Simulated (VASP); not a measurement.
# YSe (Fm-3m) in VASP: single point with r2SCAN

Aim: the single point of YSe with r2SCAN.

Program: VASP 6.6.1. These are calculated values, not measurements. Logs are shortened: lines on timing, memory, paths and dates and some standing lists are left out, and cuts for length are marked.

### Step 1. The cell of the first run

The structure is cubic, space group Fm-3m (No. 225). The conventional cell has a = 5.731 Å, b = 5.731 Å, c = 5.731 Å, α = 90.00°, β = 90.00°, γ = 90.00°. Y (site symmetry m-3m) has 6 Se at 2.87 Å within 3.8 Å. Within 3.8 Å of Se (site symmetry m-3m) lie 6 Y at 2.87 Å.

### Step 2. Single point, r2SCAN

POSCAR reads:

```
YSe
1.0
    0.0000000000      2.8656990000      2.8656990000
    2.8656990000      0.0000000000      2.8656990000
    2.8656990000      2.8656990000      0.0000000000
Y Se
1 1
Direct
    0.0000000000      0.0000000000      0.0000000000
    0.5000000000      0.5000000000      0.5000000000
```

INCAR.step1 reads:

```
SYSTEM = YSe
ALGO = Normal ; EDIFF = 1E-5
ENCUT = 550 ; GGA = PE
GGA_COMPAT = .False. ; ISMEAR = 1
LASPH = .True. ; LCHARG = .False.
LREAL = .False. ; LWAVE = .True.
NBANDS = 16 ; NELM = 120
PREC = Accurate ; SIGMA = 0.1941
```

INCAR.step2 reads:

```
SYSTEM = YSe
ALGO = Normal ; EDIFF = 1E-6
ENCUT = 550 ; GGA_COMPAT = .False.
ISIF = 2 ; ISMEAR = 1
ISTART = 1 ; LASPH = .True.
LCHARG = .False. ; LMIXTAU = .True.
LREAL = .False. ; LWAVE = .False.
METAGGA = R2SCAN ; NBANDS = 16
NELM = 120 ; PREC = Accurate
SIGMA = 0.1941
```

KPOINTS reads:

```
k-points
0
Gamma
  10 10 10
  0 0 0
```

Potentials or basis: VASP PAW PBE potentials, release 64 (Y_sv, Se).

On the command line:

```
> cat potpaw_PBE.64/Y_sv/POTCAR potpaw_PBE.64/Se/POTCAR > POTCAR
> cp INCAR.step1 INCAR
> mpirun -np 1 vasp_std > vasp.out
> cp INCAR.step2 INCAR
> mpirun -np 1 vasp_std > vasp.out
```

OUTCAR:

```text
SYSTEM = YSe
   EDIFF = 1E-6
   ENCUT = 550
   ISIF = 2
   ISMEAR = 1
   ISTART = 1
   LASPH = .True.
   LREAL = .False.
   METAGGA = R2SCAN
   NELM = 120
   PREC = Accurate

 ion  position               nearest neighbor table
   1  0.000  0.000  0.000-   2 2.87   2 2.87   2 2.87   2 2.87   2 2.87   2 2.87
   2  0.500  0.500  0.500-   1 2.87   1 2.87   1 2.87   1 2.87   1 2.87   1 2.87

  LATTYP: Found a face centered cubic cell.
 ALAT       =     5.7313980000

  Lattice vectors:

 A1 = (   0.0000000000,   2.8656990000,   2.8656990000)
 A2 = (   2.8656990000,   0.0000000000,   2.8656990000)
 A3 = (   2.8656990000,   2.8656990000,   0.0000000000)

Analysis of symmetry for initial positions (statically):
=====================================================================
 Subroutine PRICEL returns:
 Original cell was already a primitive cell.

 Routine SETGRP: Setting up the symmetry group for a
 face centered cubic supercell.

 Subroutine GETGRP returns: Found 48 space group operations
 (whereof 48 operations were pure point group operations)
 out of a pool of 48 trial point group operations.

The static configuration has the point symmetry O_h .

Analysis of symmetry for dynamics (positions and initial velocities):
=====================================================================
 Subroutine PRICEL returns:
 Original cell was already a primitive cell.

 Routine SETGRP: Setting up the symmetry group for a
 face centered cubic supercell.

 Subroutine GETGRP returns: Found 48 space group operations
 (whereof 48 operations were pure point group operations)
 out of a pool of 48 trial point group operations.

The dynamic configuration has the point symmetry O_h .

 Subroutine INISYM returns: Found 48 space group operations
 (whereof 48 operations are pure point group operations),
 and found     1 'primitive' translations

----------------------------------------------------------------------------------------

                                     Primitive cell

  volume of cell :      47.0676

  direct lattice vectors                    reciprocal lattice vectors
     0.000000000  2.865699000  2.865699000    -0.174477501  0.174477501  0.174477501
     2.865699000  0.000000000  2.865699000     0.174477501 -0.174477501  0.174477501
     2.865699000  2.865699000  0.000000000     0.174477501  0.174477501 -0.174477501

  length of vectors
     4.052710391  4.052710391  4.052710391     0.302203896  0.302203896  0.302203896

  position of ions in fractional coordinates (direct lattice)
     0.000000000  0.000000000  0.000000000
     0.500000000  0.500000000  0.500000000

  ion indices of the primitive-cell ions
   primitive index   ion index
                 1           1
                 2           2

----------------------------------------------------------------------------------------

 KPOINTS: k-points

Automatic generation of k-mesh.
 Grid dimensions read from file:
 generate k-points for:   10   10   10

 Generating k-lattice:

  Cartesian coordinates                     Fractional coordinates (reciprocal lattice)
    -0.017447750  0.017447750  0.017447750     0.100000000  0.000000000  0.000000000
     0.017447750 -0.017447750  0.017447750     0.000000000  0.100000000  0.000000000
     0.017447750  0.017447750 -0.017447750     0.000000000  0.000000000  0.100000000

  Length of vectors
     0.030220390  0.030220390  0.030220390

  Shift w.r.t. Gamma in fractional coordinates (k-lattice)
     0.000000000  0.000000000  0.000000000

 Subroutine IBZKPT returns following result:
 ===========================================

 Found     47 irreducible k-points:

 Following reciprocal coordinates:
            Coordinates               Weight
  0.000000  0.000000  0.000000      1.000000
  0.100000  0.000000  0.000000      8.000000
  0.200000  0.000000  0.000000      8.000000
  0.300000  0.000000  0.000000      8.000000
  0.400000  0.000000  0.000000      8.000000
  0.500000  0.000000  0.000000      4.000000
[... 16 lines left out ...]
  0.300000  0.300000  0.000000      6.000000
  0.400000  0.300000  0.000000     24.000000
 [... further k-points ...]
   k-points           NKPTS =     47   k-points in BZ     NKDIM =     47   number of bands    NBANDS=     16
   number of dos      NEDOS =    301   number of ions     NIONS =      2
   total plane-waves  NPLWV =  32768
   dimension x,y,z NGX =    32 NGY =   32 NGZ =   32
   dimension x,y,z NGXF=    64 NGYF=   64 NGZF=   64
   ions per type =               1   1
   NGX,Y,Z   is equivalent  to a cutoff of  13.13, 13.13, 13.13 a.u.
   NGXF,Y,Z  is equivalent  to a cutoff of  26.25, 26.25, 26.25 a.u.
 SYSTEM =  YSe
   PREC   = accura    normal or accurate (medium, high low for compatibility)
   ISTART =      1    job   : 0-new  1-cont  2-samecut
   ICHARG =      0    charge: 1-file 2-atom 10-const
   ISPIN  =      1    spin polarized calculation?
   LNONCOLLINEAR =      F non collinear calculations
   LSORBIT =      F    spin-orbit coupling
   LASPH  =      T    aspherical Exc in radial PAW
   ENCUT  =  550.0 eV  40.42 Ry    6.36 a.u.   7.75  7.75  7.75*2*pi/ulx,y,z
   NELM   =    120;   NELMIN=  2; NELMDL=  0     # of ELM steps
   EDIFF  = 0.1E-05   stopping-criterion for ELM
   LREAL  =      F    real-space projection
   EDIFFG = 0.1E-04   stopping-criterion for IOM
   NSW    =      0    number of steps for IOM
   IBRION =     -1    ionic relax: 0-MD 1-quasi-New 2-CG
   NFREE  =      0    steps in history (QN), initial steepest desc. (CG)
   ISIF   =      2    stress and relaxation
   ISYM   =      2    0-nonsym 1-usesym 2-fastsym
   POTIM  = 0.5000    time-step for ionic-motion
   TEBEG  =    0.0;   TEEND  =   0.0 temperature during run
   PSTRESS=    0.0 pullay stress
   NELECT =      17.0000    total number of electrons
   NUPDOWN=      -1.0000    fix difference up-down
   EMIN   =  10.00;   EMAX   =-10.00  energy-range for DOS
   EFERMI =   0.00;   METHOD = LEGACY
   ISMEAR =     1;   SIGMA  =   0.19  broadening in eV -4-tet -1-fermi 0-gaus
   EFERMI_NEDOS =   21; number of points for ismear=-14 and -15
   IALGO  =     38    algorithm
   IMIX   =      4    mixing-type and parameters
     AMIX     =   0.40;   BMIX     =  1.00
     AMIX_MAG =   1.60;   BMIX_MAG =  1.00
  volume/ion in A,a.u.               =      23.53       158.81
  Fermi-wavevector in a.u.,A,eV,Ry     =   1.165871  2.203177 18.493795  1.359256
  Thomas-Fermi vector in A             =   2.302392
   LORBIT       =      0    0 simple, 1 ext, 2 COOP (PROOUT), +10 PAW based schemes
   METAGGA = R2SCAN    functional components
   LHFCALC =     F    Hartree Fock is set to
   AEXX    =    0.0000 exact exchange contribution
   IVDW    =     0    specifies the selected vdW correction
   LEPSILON=     F    determine dielectric tensor
   LRPA    =     F    only Hartree local field effects (RPA)
 non-spin polarized calculation
 Methfessel and Paxton  Order N= 1 SIGMA  =   0.19
  energy-cutoff  :      550.00
  volume of cell :       47.07
 maximum number of plane-waves:      1411
   NGX = 15   NGY = 15   NGZ = 15

 number of electron      17.0000000 magnetization

 Free energy of the ion-electron system (eV)
  ---------------------------------------------------
  ext. energy  EPLUGINS =         0.00000000
  ---------------------------------------------------
  free energy    TOTEN  =       -38.62207532 eV

  energy without entropy =      -38.62088666  energy(sigma->0) =      -38.62167910

 E-fermi :   6.3207     XC(G=0): -10.7120

 val. band max:        6.3170411341   @ k =  -0.1000   0.1000   0.0000
 cond. band min:       6.3341142998   @ k =  -0.1000   0.1000   0.0000
 fundamental gap:      0.0170731657
 Fermi energy:         6.3206727136

 k-point     1 :       0.0000    0.0000    0.0000
  band No.  band energies     occupation
      1     -39.1286      2.00000
      2     -18.4388      2.00000
      3     -18.4388      2.00000
      4     -18.4388      2.00000
      5      -9.7825      2.00000
      6       2.7594      2.00000
[... 8 lines left out ...]
     15      12.8148      0.00000
     16      18.4060      0.00000

 k-point     2 :       0.1000    0.0000    0.0000
  band No.  band energies     occupation
      1     -39.1270      2.00000
      2     -18.4685      2.00000
      3     -18.4404      2.00000
      4     -18.4404      2.00000
      5      -9.6878      2.00000
      6       2.1623      2.00000
[... 8 lines left out ...]
     15      13.2164      0.00000
     16      17.3119      0.00000

 k-point     3 :       0.2000    0.0000    0.0000
  band No.  band energies     occupation
      1     -39.1227      2.00000
      2     -18.5447      2.00000
      3     -18.4447      2.00000
      4     -18.4447      2.00000
      5      -9.4323      2.00000
      6       1.0247      2.00000
[... 8 lines left out ...]
     15      13.9126      0.00000
     16      16.1648      0.00000

 k-point     4 :       0.3000    0.0000    0.0000
  band No.  band energies     occupation
      1     -39.1175      2.00000
      2     -18.6358      2.00000
      3     -18.4499      2.00000
      4     -18.4499      2.00000
      5      -9.0974      2.00000
      6      -0.0438      2.00000
[... 8 lines left out ...]
     15      13.8120      0.00000
     16      14.5951      0.00000

 k-point     5 :       0.4000    0.0000    0.0000
  band No.  band energies     occupation
      1     -39.1132      2.00000
      2     -18.7071      2.00000
      3     -18.4540      2.00000
      4     -18.4540      2.00000
      5      -8.8055      2.00000
      6      -0.7898      2.00000
[... 8 lines left out ...]
     15      13.1004      0.00000
     16      13.1004      0.00000

 k-point     6 :       0.5000    0.0000    0.0000
  band No.  band energies     occupation
      1     -39.1116      2.00000
      2     -18.7339      2.00000
      3     -18.4556      2.00000
      4     -18.4556      2.00000
      5      -8.6877      2.00000
      6      -1.0597      2.00000
[... 8 lines left out ...]
     15      12.2702      0.00000
     16      12.2702      0.00000

 k-point     7 :       0.1000    0.1000    0.0000
  band No.  band energies     occupation
      1     -39.1264      2.00000
      2     -18.4665      2.00000
      3     -18.4466      2.00000
      4     -18.4466      2.00000
      5      -9.6619      2.00000
      6       1.8173      2.00000
[... 8 lines left out ...]
     15      13.3518      0.00000
     16      17.1991      0.00000

 k-point     8 :       0.2000    0.1000    0.0000
  band No.  band energies     occupation
      1     -39.1231      2.00000
      2     -18.5218      2.00000
      3     -18.4545      2.00000
      4     -18.4489      2.00000
      5      -9.4759      2.00000
      6       1.0248      2.00000
[... 8 lines left out ...]
     15      14.0314      0.00000
     16      15.8038      0.00000

 k-point     9 :       0.3000    0.1000    0.0000
  band No.  band energies     occupation
      1     -39.1181      2.00000
      2     -18.6042      2.00000
      3     -18.4611      2.00000
      4     -18.4535      2.00000
      5      -9.1896      2.00000
      6       0.1848      2.00000
[... 8 lines left out ...]
     15      13.8685      0.00000
     16      14.7849      0.00000
[... 172 lines left out ...]
 k-point    19 :       0.5000    0.2000    0.0000
  band No.  band energies     occupation
      1     -39.1096      2.00000
      2     -18.6779      2.00000
      3     -18.5047      2.00000
      4     -18.4782      2.00000
      5      -8.8565      2.00000
      6      -0.4459      2.00000
[... 8 lines left out ...]
     15      12.4821      0.00000
     16      14.0116      0.00000

 k-point    20 :      -0.4000    0.2000    0.0000
  band No.  band energies     occupation
      1     -39.1093      2.00000
      2     -18.6826      2.00000
      3     -18.5184      2.00000
      4     -18.4685      2.00000
      5      -8.8033      2.00000
      6      -0.5558      2.00000
[... 8 lines left out ...]
     15      13.2895      0.00000
     16      14.1142      0.00000

 k-point    21 :      -0.3000    0.2000    0.0000
  band No.  band energies     occupation
      1     -39.1116      2.00000
      2     -18.6574      2.00000
      3     -18.5191      2.00000
      4     -18.4560      2.00000
      5      -8.8857      2.00000
      6      -0.4344      2.00000
[... 8 lines left out ...]
     15      13.5748      0.00000
     16      13.9765      0.00000

 k-point    22 :      -0.2000    0.2000    0.0000
  band No.  band energies     occupation
      1     -39.1156      2.00000
      2     -18.6175      2.00000
      3     -18.5000      2.00000
      4     -18.4456      2.00000
      5      -9.0698      2.00000
      6      -0.0632      2.00000
[... 8 lines left out ...]
     15      14.0233      0.00000
     16      14.1543      0.00000

 k-point    23 :       0.3000    0.3000    0.0000
  band No.  band energies     occupation
      1     -39.1138      2.00000
      2     -18.5928      2.00000
      3     -18.4922      2.00000
      4     -18.4922      2.00000
      5      -9.1950      2.00000
      6       0.0148      2.00000
[... 8 lines left out ...]
     15      13.7469      0.00000
     16      15.0176      0.00000

 k-point    24 :       0.4000    0.3000    0.0000
  band No.  band energies     occupation
      1     -39.1104      2.00000
      2     -18.6220      2.00000
      3     -18.5075      2.00000
      4     -18.5002      2.00000
      5      -9.1124      2.00000
      6      -0.0170      2.00000
[... 8 lines left out ...]
     15      13.6362      0.00000
     16      15.0004      0.00000

 [... further k-points ...]

------------------------ aborting loop because EDIFF is reached ----------------------------------------

  FORCE on cell =-STRESS in cart. coord.  units (eV):
  Direction    XX          YY          ZZ          XY          YZ          ZX
  --------------------------------------------------------------------------------------
  -------------------------------------------------------------------------------------
  Total        0.3670110      0.3670110      0.3670110      0.0000000      0.0000000     -0.0000000
  in kB       12.4930338     12.4930338     12.4930338      0.0000000      0.0000000     -0.0000000
  external PRESSURE =      12.4930338 kB  Pullay stress =       0.0000000 kB

 VOLUME and BASIS-vectors are now :
 -----------------------------------------------------------------------------
  energy-cutoff  :      550.00
  volume of cell :       47.07
      direct lattice vectors                 reciprocal lattice vectors
     0.000000000  2.865699000  2.865699000    -0.174477501  0.174477501  0.174477501
     2.865699000  0.000000000  2.865699000     0.174477501 -0.174477501  0.174477501
     2.865699000  2.865699000  0.000000000     0.174477501  0.174477501 -0.174477501

 POSITION                                       TOTAL-FORCE (eV/Angst)
 -----------------------------------------------------------------------------------
      0.00000      0.00000      0.00000        -0.000000     -0.000000      0.000000
      2.86570      2.86570      2.86570         0.000000      0.000000     -0.000000
 -----------------------------------------------------------------------------------
    total drift:                                0.000000     -0.000000     -0.000000

  FREE ENERGIE OF THE ION-ELECTRON SYSTEM (eV)
  ---------------------------------------------------
  free  energy   TOTEN  =       -38.6220753151 eV

  energy  without entropy=      -38.6208866556  energy(sigma->0) =      -38.62167910
```

It took 3.3 min on 1 thread of Intel Xeon 8481C, shared host; peak memory 0.23 GiB.

What came out:

```yaml
Free_energy: -38.6221 eV
Pressure: 1.2 GPa
Band_gap_on_the_k_mesh: zero (an odd number of electrons rules out a gap without spin polarisation)
```

Levels at points of the mesh, in eV from the Fermi level:
| k point | band 6 | band 7 | band 8 | band 9 | band 10 | band 11 | band 12 | band 13 |
| --- | --- | --- | --- | --- | --- | --- | --- | --- |
| (0.00, 0.00, 0.00) | -3.56 | -3.56 | -3.56 | -0.26 | -0.26 | -0.26 | 0.55 | 0.55 |
| (0.50, 0.00, 0.00) | -7.38 | -5.40 | -5.40 | 1.79 | 2.34 | 2.34 | 2.44 | 5.69 |
| (0.50, 0.50, 0.00) | -6.04 | -4.45 | -4.45 | -2.24 | 1.67 | 2.76 | 3.22 | 3.22 |

Caveat: the PAW data sets were made with another functional, which shifts forces and pressure a little; an odd number of electrons without spin polarisation forces a metal; a magnetic or distorted state may lie lower.
